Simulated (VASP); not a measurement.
Calculation: PBE GGA with D3 dispersion (zero damping), VASP's PBE PAW potentials (set 64) (plane waves; VASP).

A VASP calculation is set up with these files.

**INCAR**
```
# general
SYSTEM  = ZrB2
PREC    = Accurate
ENCUT   = 520
LREAL   = .FALSE.
LASPH   = .TRUE.

# electronic loop
EDIFF   = 1E-7
NELM    = 100
ALGO    = Normal
LMAXMIX = 4

# smearing
ISMEAR  = 1
SIGMA   = 0.1

# functional
GGA     = PE
IVDW    = 11

# ions
IBRION  = 2
NSW     = 30
ISIF    = 4
EDIFFG  = -0.01

# output
LWAVE   = .FALSE.
LCHARG  = .FALSE.
```

### KPOINTS
```
K-points
0
Gamma
 11 11 9
```

POSCAR:
```
ZrB2
1
    1.5902875595    -2.7544593171     0.0000000000
    1.5902875595     2.7544593171     0.0000000000
    0.0000000000     0.0000000000     3.5566846103
Zr B
1 2
Direct
  0.0000000000   0.0000000000   0.0000000000
  0.3333330000   0.6666670000   0.5000000000
  0.6666670000   0.3333330000   0.5000000000
```

POTCAR, in this order: Zr_sv B (PBE.64 set). Program: vasp_std.

The run wrote:

**OSZICAR**
```
       N       E                     dE             d eps       ncg     rms          rms(c)
DAV:   1     0.111111024890E+03    0.11111E+03   -0.99632E+03  2080   0.138E+03
DAV:   2    -0.222862476267E+02   -0.13340E+03   -0.12885E+03  2455   0.337E+02
DAV:   3    -0.275527222340E+02   -0.52665E+01   -0.52379E+01  3367   0.591E+01
DAV:   4    -0.276508242853E+02   -0.98102E-01   -0.98075E-01  2618   0.790E+00
DAV:   5    -0.276532019145E+02   -0.23776E-02   -0.23776E-02  3251   0.938E-01    0.210E+01
DAV:   6    -0.250133861521E+02    0.26398E+01   -0.77878E+00  2525   0.197E+01    0.847E+00
DAV:   7    -0.249818354269E+02    0.31551E-01   -0.89799E-01  3134   0.617E+00    0.299E+00
DAV:   8    -0.249827185888E+02   -0.88316E-03   -0.98348E-02  2486   0.289E+00    0.793E-01
DAV:   9    -0.249798879679E+02    0.28306E-02   -0.17689E-02  2646   0.109E+00    0.152E-01
DAV:  10    -0.249798436575E+02    0.44310E-04   -0.97474E-04  2718   0.289E-01    0.437E-02
DAV:  11    -0.249798578673E+02   -0.14210E-04   -0.32982E-05  2801   0.694E-02    0.130E-02
DAV:  12    -0.249798576977E+02    0.16962E-06   -0.20983E-06  2770   0.147E-02    0.369E-03
DAV:  13    -0.249798576959E+02    0.18088E-08   -0.19719E-07  2187   0.406E-03
   1 F= -.25795171E+02 E0= -.25795191E+02  d E =-.257952E+02
```

### OUTCAR
```
------------------------ aborting loop because EDIFF is reached ----------------------------------------
 Edisp (eV)   -0.81531
  FORCE on cell =-STRESS in cart. coord.  units (eV):
  Direction    XX          YY          ZZ          XY          YZ          ZX
  --------------------------------------------------------------------------------------
  Total      -1.39893    -1.39893    -1.39892    -0.00000     0.00000     0.00000
  in kB     -71.93159   -71.93162   -71.93105    -0.00000     0.00000     0.00000
  external pressure =      -71.93 kB  Pullay stress =        0.00 kB
  volume of cell :       31.16
      direct lattice vectors                 reciprocal lattice vectors
     1.590287559 -2.754459317  0.000000000     0.314408546 -0.181523828  0.000000000
     1.590287559  2.754459317  0.000000000     0.314408546  0.181523828  0.000000000
     0.000000000  0.000000000  3.556684610     0.000000000  0.000000000  0.281160718
 POSITION                                       TOTAL-FORCE (eV/Angst)
 -----------------------------------------------------------------------------------
      0.00000      0.00000      0.00000        -0.000000     -0.000000      0.000000
      1.59029      0.91815      1.77834         0.000000     -0.000000      0.000000
      1.59029     -0.91815      1.77834        -0.000000      0.000000      0.000000
 -----------------------------------------------------------------------------------
    total drift:                                0.000000     -0.000000      0.000000
  FREE ENERGIE OF THE ION-ELECTRON SYSTEM (eV)
  ---------------------------------------------------
  free  energy   TOTEN  =       -25.7951709421 eV

  energy  without entropy=      -25.7952325655  energy(sigma->0) =      -25.79519148

 reached required accuracy - stopping structural energy minimisation
```
(Selected blocks of OUTCAR.)

### OUTCAR
```
 val. band max:       10.1894437640   @ k =   0.1818   0.1818   0.1111

 cond. band min:      10.3233939929   @ k =   0.2727   0.1818   0.0000


 Fermi energy:        10.2944836729

 k-point     1 :       0.0000    0.0000    0.0000
  band No.  band energies     occupation
      1     -38.3060      2.00000
      2     -16.4874      2.00000
      3     -15.9454      2.00000
      4     -15.9454      2.00000
      5      -2.2924      2.00000
      6       7.7973      2.00000
      7       7.7973      2.00000
      8       7.8140      2.00000
      9       7.9980      2.00000
     10      13.7177      0.00000
     11      13.7177      0.00000
     12      14.4607      0.00000
     13      14.4607      0.00000

 k-point     2 :       0.0909    0.0000    0.0000
  band No.  band energies     occupation
      1     -38.2973      2.00000
      2     -16.4743      2.00000
      3     -16.0221      2.00000
      4     -15.9621      2.00000
      5      -2.1294      2.00000
      6       7.3164      2.00000
      7       7.7973      2.00000
      8       7.8249      2.00000
      9       7.9707      2.00000
     10      13.5937      0.00000
     11      13.6165      0.00000
     12      13.9355      0.00000
     13      13.9683      0.00000

 k-point     3 :       0.1818    0.0000    0.0000
  band No.  band energies     occupation
      1     -38.2738      2.00000
      2     -16.4392      2.00000
      3     -16.2231      2.00000
      4     -16.0065      2.00000
      5      -1.6612      2.00000
      6       6.2139      2.00000
      7       7.4296      2.00000
      8       7.7564      2.00000
      9       8.2976      2.00000
     10      12.6462      0.00000
     11      13.3613      0.00000
     12      13.6419      0.00000
     13      14.2667      0.00000

 k-point     4 :       0.2727    0.0000    0.0000
  band No.  band energies     occupation
      1     -38.2429      2.00000
      2     -16.4764      2.00000
      3     -16.3928      2.00000
...
```

The compound is ZrB2 in the AlB2 type structure. It is a metal: the space between the printed "val. band max" and "cond. band min" comes from the finite k-mesh and is no band gap. This cell is one point of a volume scan, at 1.03 of the reference volume.
